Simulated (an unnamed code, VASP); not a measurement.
# AlAs in two plane-wave programs

One calculation is typed for both programs; each brings its own data sets and cutoff. How far apart do they land? The cell is generated by rule, not measured, and may not be a known phase. The cell is taken from a series of runs on this material, whose earlier steps may have relaxed or scaled it; both programs get it as it stands.

Method: plane waves, with VASP 6.6.1 beside it; relaxation of cell and atoms at PBE, in the unnamed code.

The structure was built from a prototype and need not be the compound's stable phase.

## (1) Starting point

Symmetry: P4/nmm, No. 129, tetragonal system. The conventional cell has a = 4.030 Å, b = 4.030 Å, c = 6.711 Å, α = 90.00°, β = 90.00°, γ = 90.00°. Nearest to Al lie 4 As at 2.55 Å and 4 Al at 2.85 Å. Nearest to As lie 4 Al at 2.55 Å. Farther neighbours are not listed.

## (2) VASP: relaxation of cell and atoms, PBE

The relaxed volume is the usual yardstick between codes: its relative difference is about their pressure difference at one cell divided by the bulk modulus.

Lines of VASP's logs that name or quote its potential files are left out.

Input file INCAR:

```
SYSTEM = AlAs
PREC = Accurate
ENCUT = 500
EDIFF = 1E-07
NELM = 120
ISMEAR = 0
SIGMA = 0.01
LREAL = .FALSE.
ALGO = Normal
GGA = PE
NBANDS = 14
LORBIT = 11
LWAVE = .FALSE.
LCHARG = .FALSE.
ISIF = 3
IBRION = 2
NSW = 80
EDIFFG = -0.005
LASPH = .TRUE.
GGA_COMPAT = .FALSE.
NELMIN = 4
EFERMI = MIDGAP
KPAR = 2
```

Input file POSCAR:

```
AlAs
1.0
    4.0296360000      0.0000000000      0.0000000000
    0.0000000000      4.0296360000      0.0000000000
    0.0000000000      0.0000000000      6.7109790000
Al As
2 2
Direct
    0.5000000000      0.5000000000      0.0000000000
    0.0000000000      0.0000000000      0.0000000000
    0.0000000000      0.5000000000      0.2317682711
    0.5000000000      0.0000000000      0.7682317289
```

Input file KPOINTS:

```
Automatic mesh
0
Gamma
6 6 4
0 0 0
```

The projector-augmented-wave data sets are Al and As (PBE family, release 64).

The run is started by

```
$ mpirun -np 2 vasp_std
```

Numbers of over 12 decimals in the logs are rounded to 6 here.

Log:

```text
[banner, memory and clock lines left out]
running    2 mpi-ranks, on    1 nodes
 distrk:  each k-point on    1 cores,    2 groups
 distr:  one band on    1 cores,    1 groups

 POSCAR found type information on POSCAR AlAs
 POSCAR found :  2 types and       4 ions
 LDA part: xc-table for (Slater+PW92), standard interpolation
 POSCAR, INCAR and KPOINTS ok, starting setup
 FFT: planning ... GRIDC
 FFT: planning ... GRID_SOFT
 FFT: planning ... GRID
 WAVECAR not read
 entering main loop
       N       E                     dE             d eps       ncg     rms          rms(c)
DAV:   1     0.450759303250E+02    0.45076E+02   -0.52588E+03   840   0.836E+02
DAV:   2    -0.145640956574E+02   -0.59640E+02   -0.54605E+02  1112   0.133E+02
DAV:   3    -0.182639852657E+02   -0.36999E+01   -0.36704E+01  1128   0.345E+01
DAV:   4    -0.183307245545E+02   -0.66739E-01   -0.66709E-01  1016   0.553E+00
DAV:   5    -0.183326807802E+02   -0.19562E-02   -0.19562E-02  1322   0.942E-01    0.446E+00
DAV:   6    -0.179907924134E+02    0.34189E+00   -0.34549E-01   906   0.284E+00    0.247E+00
DAV:   7    -0.178920021604E+02    0.98790E-01   -0.37040E-01   972   0.293E+00    0.551E-01
DAV:   8    -0.178961923629E+02   -0.41902E-02   -0.23651E-02  1014   0.891E-01    0.147E-01
DAV:   9    -0.178971183995E+02   -0.92604E-03   -0.14251E-03  1068   0.250E-01    0.610E-02
DAV:  10    -0.178972978210E+02   -0.17942E-03   -0.14421E-04  1058   0.727E-02    0.234E-02
DAV:  11    -0.178974240817E+02   -0.12626E-03   -0.13345E-04   954   0.677E-02    0.719E-03
DAV:  12    -0.178974339095E+02   -0.98278E-05   -0.12286E-05  1110   0.225E-02    0.332E-03
DAV:  13    -0.178974350561E+02   -0.11466E-05   -0.11567E-06   978   0.710E-03    0.779E-04
DAV:  14    -0.178974352395E+02   -0.18337E-06   -0.84334E-08   926   0.202E-03    0.243E-04
DAV:  15    -0.178974352419E+02   -0.24372E-08   -0.12338E-08   606   0.897E-04
   1 F= -.17897435E+02 E0= -.17897435E+02  d E =-.178974E+02
 curvature:   0.00 expect dE= 0.000E+00 dE for cont linesearch  0.000E+00
 trial: gam= 0.00000 g(F)=  0.470E-04 g(S)=  0.358E-03 ort = 0.000E+00 (trialstep = 0.100E+01)
 search vector abs. value=  0.405E-03
 bond charge predicted
       N       E                     dE             d eps       ncg     rms          rms(c)
DAV:   1    -0.178978104843E+02   -0.37524E-03   -0.72855E-03   924   0.447E-01    0.722E-02
DAV:   2    -0.178975911032E+02    0.21938E-03   -0.42811E-04   960   0.131E-01    0.431E-02
DAV:   3    -0.178975277926E+02    0.63311E-04   -0.21748E-04   942   0.663E-02    0.106E-02
DAV:   4    -0.178975221814E+02    0.56112E-05   -0.84306E-06   978   0.196E-02    0.636E-03
DAV:   5    -0.178975198688E+02    0.23127E-05   -0.28542E-06   996   0.885E-03    0.486E-03
DAV:   6    -0.178975199114E+02   -0.42687E-07   -0.20328E-07   912   0.272E-03
   2 F= -.17897520E+02 E0= -.17897520E+02  d E =-.846695E-04
 trial-energy change:   -0.000085  1 .order   -0.000092   -0.000405    0.000221
 step:   0.6307(harm=  0.6464)  dis= 0.00067  next Energy=   -17.897561 (dE=-0.126E-03)
 bond charge predicted
       N       E                     dE             d eps       ncg     rms          rms(c)
DAV:   1    -0.178975957226E+02   -0.75854E-04   -0.98278E-04   924   0.165E-01    0.264E-02
DAV:   2    -0.178975675845E+02    0.28138E-04   -0.57163E-05   948   0.480E-02    0.157E-02
DAV:   3    -0.178975610743E+02    0.65102E-05   -0.29137E-05   924   0.243E-02    0.396E-03
DAV:   4    -0.178975608780E+02    0.19630E-06   -0.11232E-06   972   0.715E-03    0.238E-03
DAV:   5    -0.178975610879E+02   -0.20986E-06   -0.38148E-07   954   0.324E-03    0.179E-03
DAV:   6    -0.178975611087E+02   -0.20848E-07   -0.24398E-08   534   0.982E-04
   3 F= -.17897561E+02 E0= -.17897561E+02  d E =-.125867E-03
 curvature:  -0.32 expect dE=-0.232E-05 dE for cont linesearch -0.142E-06
 trial: gam=-0.01521 g(F)=  0.103E-05 g(S)=  0.616E-05 ort = 0.133E-04 (trialstep = 0.926E+00)
 search vector abs. value=  0.688E-05
 reached required accuracy - stopping structural energy minimisation
```

OUTCAR, selected parts (step 2):

```text
ion  position               nearest neighbor table
   1  0.500  0.500  0.000-   3 2.55   4 2.55   4 2.55   3 2.55   2 2.85   2 2.85   2 2.85   2 2.85

  LATTYP: Found a simple tetragonal cell.
 ALAT       =     4.0296360000
 C/A-ratio  =     1.6654057587

 Subroutine GETGRP returns: Found 16 space group operations
 (whereof  8 operations were pure point group operations)

The static configuration has the point symmetry D_2d.
 The point group associated with its full space group is D_4h.

 Found     30 irreducible k-points:

   k-points           NKPTS =     30   k-points in BZ     NKDIM =     30   number of bands    NBANDS=     14

   dimension x,y,z NGX =    30 NGY =   30 NGZ =   50
   dimension x,y,z NGXF=    60 NGYF=   60 NGZF=  100

   ENCUT  =  500.0 eV  36.75 Ry    6.06 a.u.   7.35  7.35 12.24*2*pi/ulx,y,z

   NELECT =      16.0000    total number of electrons

 k-points in reciprocal lattice and weights: Automatic mesh
   0.00000000  0.00000000  0.00000000       0.007
   0.16666667  0.00000000  0.00000000       0.028
   0.33333333  0.00000000  0.00000000       0.028
   0.50000000  0.00000000  0.00000000       0.014
   0.16666667  0.16666667  0.00000000       0.028
   0.33333333  0.16666667  0.00000000       0.056
   0.50000000  0.16666667  0.00000000       0.028
   0.33333333  0.33333333  0.00000000       0.028
   0.50000000  0.33333333  0.00000000       0.028
[...]
0.50000000  0.33333333  0.50000000       0.028
   0.50000000  0.50000000  0.50000000       0.007

 average (electrostatic) potential at core
       1 -78.1107       2 -78.1107       3 -51.2313       4 -51.2313

 E-fermi :   2.6269

 k-point     1 :       0.0000    0.0000    0.0000
  band No.  band energies     occupation
    ...
      4      -0.1564      2.00000
      5      -0.1564      2.00000
      6       1.9036      2.00000
      7       2.2789      2.00000
      8       2.2789      2.00000
      9       2.9749      0.00000
     10       3.8138      0.00000
     11       4.8157      0.00000
     12       6.3085      0.00000
     13       7.4802      0.00000
    ...

 k-point     2 :       0.1667    0.0000    0.0000
  band No.  band energies     occupation
    ...
      4      -1.3519      2.00000
      5       0.0287      2.00000
      6       1.2220      2.00000
      7       1.9936      2.00000
      8       2.2370      2.00000
      9       3.5355      0.00000
     10       4.9781      0.00000
     11       5.4381      0.00000
     12       7.0802      0.00000
     13       7.1307      0.00000
    ...

 k-point     3 :       0.3333    0.0000    0.0000
  band No.  band energies     occupation
    ...
      4      -2.2769      2.00000
      5       0.3865      2.00000
      6       0.5535      2.00000
      7       1.5451      2.00000
      8       1.9526      2.00000
      9       3.9807      0.00000
     10       5.6347      0.00000
     11       6.8698      0.00000
     12       6.9072      0.00000
     13       7.2168      0.00000
    ...

  Total        0.0118134      0.0118134     -0.0152119      0.0000000      0.0000000      0.0000000
  in kB        0.1733046      0.1733046     -0.2231601      0.0000000      0.0000000      0.0000000
  external PRESSURE =       0.0411497 kB  Pullay stress =       0.0000000 kB

  energy-cutoff  :      500.00
  volume of cell :      109.21
      direct lattice vectors                 reciprocal lattice vectors
     4.033096795  0.000000000  0.000000000     0.247948425  0.000000000  0.000000000
     0.000000000  4.033096795  0.000000000     0.000000000  0.247948425  0.000000000
    -0.000000000  0.000000000  6.714276846     0.000000000  0.000000000  0.148936367

 POSITION                                       TOTAL-FORCE (eV/Angst)
 -----------------------------------------------------------------------------------
      2.01655      2.01655      0.00000        -0.000000      0.000000      0.000000
      0.00000      0.00000      0.00000        -0.000000     -0.000000      0.000000
      4.03310      2.01655      1.55683         0.000000      0.000000     -0.003272
      2.01655      0.00000      5.15745        -0.000000     -0.000000      0.003272
 -----------------------------------------------------------------------------------
    total drift:                                0.000000     -0.000000      0.000000

  FREE ENERGIE OF THE ION-ELECTRON SYSTEM (eV)
  ---------------------------------------------------
  free  energy   TOTEN  =       -17.8975611087 eV

  energy  without entropy=      -17.8975611087  energy(sigma->0) =      -17.89756111

 reached required accuracy - stopping structural energy minimisation

 total charge
# of ion       s       p       d       tot
------------------------------------------
    1        0.385   0.363   0.000   0.748
    2        0.385   0.363   0.000   0.748
    3        1.260   1.513   0.030   2.803
    4        1.260   1.513   0.030   2.803
--------------------------------------------------
tot          3.291   3.751   0.060   7.102

[... 3 further parts left out ...]
```

CONTCAR:

```
AlAs
   1.00000000000000
     4.0330967954432646    0.0000000000000000    0.0000000000000000
     0.0000000000000000    4.0330967954432646    0.0000000000000000
    -0.0000000000000000    0.0000000000000000    6.7142768460452764
  Al              As
     2     2
Direct
     0.5000000000000000    0.5000000000000000    0.0000000000000000
     0.0000000000000000    0.0000000000000000    0.0000000000000000
     1.0000000000000000    0.5000000000000000    0.2318684398299880
     0.5000000000000000    0.0000000000000000    0.7681315601700121
```

The gap is read on the k-mesh alone, so it is an upper bound where the band edges lie off the mesh. The run keeps the 16 symmetry operations of its start, so it cannot find a distortion of lower symmetry.

## (3) the unnamed code: relaxation of cell and atoms, PBE

The unnamed code runs on its PAW soft_1 files.

The same cell, functional and mesh now go to the unnamed code, which takes its cutoff from its data sets.

Input file input.yaml:

```yaml
crystal:
  lattice:
    - [4.029636022, 0.0, 0.0]
    - [0.0, 4.029636022, 0.0]
    - [0.0, 0.0, 6.710978729]
  atoms:
    - { symbol: Al, position: [0.5, 0.5, 0.0] }
    - { symbol: Al, position: [0.0, 0.0, 0.0] }
    - { symbol: As, position: [0.0, 0.5, 0.2317682407] }
    - { symbol: As, position: [0.5, 0.0, 0.7682317593] }
kpoints:
  mp_grid: { grid: [6, 6, 4] }
hamiltonian:
  xc: pbe
  pseudopotentials: { kind: paw, paw: { folder: soft_1 } }
scf:
  occupations: { method: fixed }
output:
  forces: true
  stress: true
  eigenvalues: true
relax:
  adjacent_minimum: "off"
  f_tol: 0.001
  max_steps: 60
  cell: { stress_tol: 0.01 }
```

The run is started by

```
$ dft run input.yaml --threads 4 --pin off --max-ram 10240MiB --backend cpu --events-out ev --progress --plain --runs-dir out
```

Log:

```text
Engine: dft, x86_64-unknown-linux-gnu
Pseudopotentials: kind: paw
Pseudopotential: Al, paw, valence charge 3, recommended cutoff 420 eV (normal), soft_1/Al.paw
Pseudopotential: As, paw, valence charge 15, recommended cutoff 420 eV (normal), soft_1/As.paw
Functional definition: PBE
  parameter kappa = 0.804
  parameter beta = 0.066725
  exchange = pbe_x(kappa = kappa, mu = beta*pi^2/3)
  correlation = pbe_c(beta = beta)
Crystal: 4 atoms, lattice volume = 108.973 Å³
Basis set: ecut = 420 eV, 2119 PW (Γ), exchange–correlation on 54×54×90 points (8 copies of the dense FFT grid, shifted against one another)
Bands: 22, of which v1, the nominal top of the filled ones, is band 18 counted from 1 (17 counted from 0)
Symmetry: 16 space group operations
Space group: P4/nmm (ITA 129), of the structure as read, at distance tolerance 4.8e-5 Å
k-points: 30 of 144
Non-local potential: Al, projectors of the file, l = 0: 2, l = 1: 2, l = 2: 1
Non-local potential: As, projectors of the file, l = 0: 2, l = 1: 2, l = 2: 3, l = 3: 1
PAW form: soft (Blöchl's): semilocal exchange-correlation on the pseudo side does not see the compensation charge
PAW one-centre angular grid: Al, 110 points (default); XC on 64 Gauss nodes
PAW one-centre angular grid: As, 590 points (default); XC on 64 Gauss nodes
Initial density: superposition of atomic densities (chi_scale 0.1, normalization cell, long waves kept (reshape's long-wave potential 0.08 eV rms))
Initial wavefunctions: pseudopotential atomic-orbital guess
Functional: x = pbe(κ = 0.804, μ = 0.219515), c = pbe(β = 0.066725)
SCF iter   1: F=—  HF=-10788.884011 eV  |F-HF|=—  |Δ(HF+E_count)|=         —  Δρ=2.98e-2  dr2=1.99e0  ethr=3.10e-3  ⟨swp⟩=4.9  Hψ=2696  notcnv=0  defer=56
preconditioner: auto → Resta (q_TF=auto, 2.268 Å⁻¹)  ε∞=4.1  [insulator: Δε(μ)=0.774 eV  Ē_g=8.108 eV  n_scr=20 (ndim 8)  ℏωp=14.2 eV  f_vac=0.093  ε∞_Penn≈4.1]
SCF iter   2: F=—  HF=-10788.504381 eV  |F-HF|=—  |Δ(HF+E_count)|=   3.80e-1  Δρ=1.72e-2  dr2=5.52e-1  ethr=3.10e-3  ⟨swp⟩=2.0  Hψ=994  notcnv=0  defer=54
SCF iter   3: F=—  HF=-10788.363952 eV  |F-HF|=—  |Δ(HF+E_count)|=   1.40e-1  Δρ=3.08e-3  dr2=1.57e-2  ethr=1.53e-3  ⟨swp⟩=2.0  Hψ=899  notcnv=0  defer=55
SCF iter   4: F=—  HF=-10788.368516 eV  |F-HF|=—  |Δ(HF+E_count)|=   4.56e-3  Δρ=8.45e-4  dr2=1.38e-3  ethr=4.35e-5  ⟨swp⟩=2.2  Hψ=982  notcnv=0  defer=60
SCF iter   5: F=—  HF=-10788.370681 eV  |F-HF|=—  |Δ(HF+E_count)|=   2.17e-3  Δρ=3.12e-4  dr2=1.83e-4  ethr=3.82e-6  ⟨swp⟩=2.1  Hψ=1267  notcnv=0  defer=60
SCF iter   6: F=—  HF=-10788.370873 eV  |F-HF|=—  |Δ(HF+E_count)|=   1.92e-4  Δρ=1.30e-4  dr2=3.01e-5  ethr=5.09e-7  ⟨swp⟩=2.0  Hψ=1260  notcnv=0  defer=60
SCF iter   7: F=—  HF=-10788.370915 eV  |F-HF|=—  |Δ(HF+E_count)|=   4.25e-5  Δρ=3.98e-5  dr2=1.69e-6  ethr=8.36e-8  ⟨swp⟩=2.1  Hψ=1238  notcnv=0  defer=36
SCF iter   8: F=-10788.370922 eV  HF=-10788.370922 eV  |F-HF|=2.92e-7  |Δ(HF+E_count)|=   7.14e-6  Δρ=6.74e-6  dr2=8.43e-8  ethr=2.78e-10  ⟨swp⟩=7.5  Hψ=3834  notcnv=0
SCF 1 converged in 8 iterations: F = -10788.370922 eV  dr2 = 8.43e-8
  greatest PAW one-centre occupation: 0.999 electrons in one spin orbital (limit 2), on the As atom at site 3 (counted from 0), in its partial waves of l = 2
relax step   1: F+E_penalty+E_count = -10788.37092244 eV  Δ(F+E_penalty+E_count) = +0.000e0 eV  max|allowed force component| = 2.353e-2 eV/Å  Δτ_max = 0.0000 Å  P = -0.007 GPa  Ω = 108.973 Å³  (8 SCF iters, dr2 threshold 1.00e-7 eV, accepted)
[...]
relax step   4: F+E_penalty+E_count = -10788.37102318 eV  Δ(F+E_penalty+E_count) = -2.224e-6 eV  max|allowed force component| = 5.739e-5 eV/Å  Δτ_max = 0.0002 Å  P = -0.001 GPa  Ω = 109.126 Å³  energy of the carried Pulay correction = -1.704e-5 eV  (7 SCF iters, accepted)
[...]
relax step   5: F+E_penalty+E_count = -10788.37104393 eV  Δ(F+E_penalty+E_count) = -2.075e-5 eV  max|allowed force component| = 6.124e-4 eV/Å  Δτ_max = 0.0022 Å  P = +0.006 GPa  Ω = 108.961 Å³  energy of the carried Pulay correction = +1.338e-6 eV  (8 SCF iters, accepted)
[...]
relax step   6: F+E_penalty+E_count = -10788.37104931 eV  Δ(F+E_penalty+E_count) = -5.386e-6 eV  max|allowed force component| = 3.758e-4 eV/Å  Δτ_max = 0.0007 Å  P = +0.004 GPa  Ω = 108.916 Å³  energy of the carried Pulay correction = +6.275e-6 eV  (8 SCF iters, accepted)
[...]
relax step   7: F+E_penalty+E_count = -10788.37103744 eV  Δ(F+E_penalty+E_count) = +1.188e-5 eV  max|allowed force component| = 3.693e-4 eV/Å  Δτ_max = 0.0000 Å  P = +0.003 GPa  Ω = 108.916 Å³  stress off target by 4.60e-3 GPa  SCF on the basis re-selected at this cell (its energy is not comparable with the rows above)  (5 SCF iters)
basis re-selected at this cell: Δ(F+E_penalty+E_count) = +1.188e-5 eV, ΔP = -0.000 GPa vs the last step (what re-selecting the basis moved, of the pressure what is left beyond the Pulay correction that the steps carried, after the strain that the cell walked since its last selection, with what the two solves' SCF thresholds leave and, on support functions, any second-order correction that the steps lacked; it is no m [...]
SCF converged after 5 iterations
Free energy (F): -10788.371037 eV
Harris-Foulkes:  -10788.371037 eV  (|F-HF|=5.46e-12)
Internal energy: -10788.371037 eV  (E = F + TS)
E sigma→0 (E₀):  -10788.371037 eV
Fermi energy:    4.147000 eV
--- Per-component energies (eV) ---
  E_band       = -611.227861
  E_kinetic    = 239.619514
  E_local      = -5215.434721  (includes V_loc(G=0)·N_el)
  E_nonlocal   = -767.140585
  E_hartree    = 2783.846410
  E_xc         = -215.664440
  E_vxc        = -204.984034  (∫ρ·V_xc dr)
  E_paw        = -4965.258233  (= ΣΔE_a)
  E_vpaw       = -230.980808  (= ΣTr[D̂ρ^β])
  E_aug_tail   = -0.000017  (compensation charges beyond the density's cutoff)
  E_ewald      = -2648.338966
  E_smearing   = -0.000000  (= −TS)
  E_closure    = -0.000000  (closes the sum)
  Σ components = -10788.371037   (vs F -10788.371037, Δ=0.00e0)
--- Forces (eV/Å), atoms counted from 1 ---
  atom   1  Al     0.00000000     0.00000000    -0.00000000
  atom   2  Al     0.00000000     0.00000000     0.00000000
  atom   3  As     0.00000000     0.00000000     0.00036935
  atom   4  As     0.00000000     0.00000000    -0.00036935
  max |Σ_I F_I| component: 0.00e0 eV/Å
--- Stress (GPa, compression-positive) ---
        0.004600       0.000000       0.000000
        0.000000       0.004600       0.000000
        0.000000       0.000000       0.001074
  P = ⅓ Tr σ = 0.0034 GPa (0.034 kbar)
--- Band table (eV; the first three rows and the last of 30) ---
  k-point 0: bands = [... 14 lower, 1.7138, 3.7760, 4.1470, 4.1470, 4.8562, 5.6944, 6.7087, 8.1975]
  k-point 1: bands = [... 14 lower, 1.7325, 3.2662, 4.0842, 4.0842, 4.8720, 5.6727, 7.4300, 8.1174]
  k-point 2: bands = [... 14 lower, 1.7518, 2.7812, 4.0223, 4.0223, 4.8882, 5.7197, 8.0403, 8.0565]
  k-point 29: bands = [... 14 lower, 1.6408, 1.6408, 1.6491, 1.6491, 7.0184, 7.0184, 8.1591, 8.1591]
--- Relaxed structure (6 steps of the walk, 6 accepted, 1 SCFs on fresh bases) ---
  F+E_penalty+E_count = -10788.37103744 eV   max|allowed force component| = 3.693e-4 eV/Å   (the final SCF, on the basis selected at the relaxed cell)
  cell:  # Å, volume = 108.9163 Å³
    - [4.033123, 0, 0.0]
    - [0, 4.033123, 0.0]
    - [0.0, 0.0, 6.695919]
  atoms:
    - { symbol: Al, position: [0.5, 0.5, 0] }
    - { symbol: Al, position: [0, 0, 0] }
    - { symbol: As, position: [0, 0.5, 0.231706] }
    - { symbol: As, position: [0.5, 0, 0.768294] }
```

Wall time 6.9 s (4 threads of Intel Xeon Platinum 8488C (Sapphire Rapids), shared host); peak memory 0.5 GiB.

## (4) Comparison

Known differences besides the PAW data sets themselves: fixed occupations in the unnamed code, narrow Gaussian smearing in VASP; the data sets hold 36 valence electrons in the unnamed code (PAW soft_1 files) and 16 in VASP; the cutoff is 420 eV in the unnamed code and 500 eV in VASP; the unnamed code adds a Pulay correction to the stress that steers its cell, VASP none. Total energies have different zeros and are not compared.

Compared:

```
                                         quantity  unnamed   VASP  difference
                                      volume (Å³)  108.92  109.21     -0.27 %
edge a after relaxation, in the typed setting (Å)   4.033   4.033     +0.00 %
edge c after relaxation, in the typed setting (Å)   6.696   6.714     -0.27 %
```

## (5) Outcome

* difference in edge c after relaxation, in the typed setting (relaxation of cell and atoms, PBE): -0.27 %

In words: The difference in edge c after relaxation, in the typed setting is -0.27 % (relaxation of cell and atoms, PBE), within the 1.2 % picked in this series as the mark of a large difference, as far as the stopping tolerances let one tell. How closely two codes agree says nothing of how well the functional describes the real material.

[Lines on the potential files, build, host, timing and source positions are cut from VASP's logs without a mark.]

[Logs are printed without paths, hosts, clocks, repeated set-up lines and the standing remarks that a program may print on its own settings, such as how far it seeks lower states.]

[Hosts, paths, dates, database ids (printed as entryN), source tags and the programs' standing remarks are cut or masked in the printed files.]
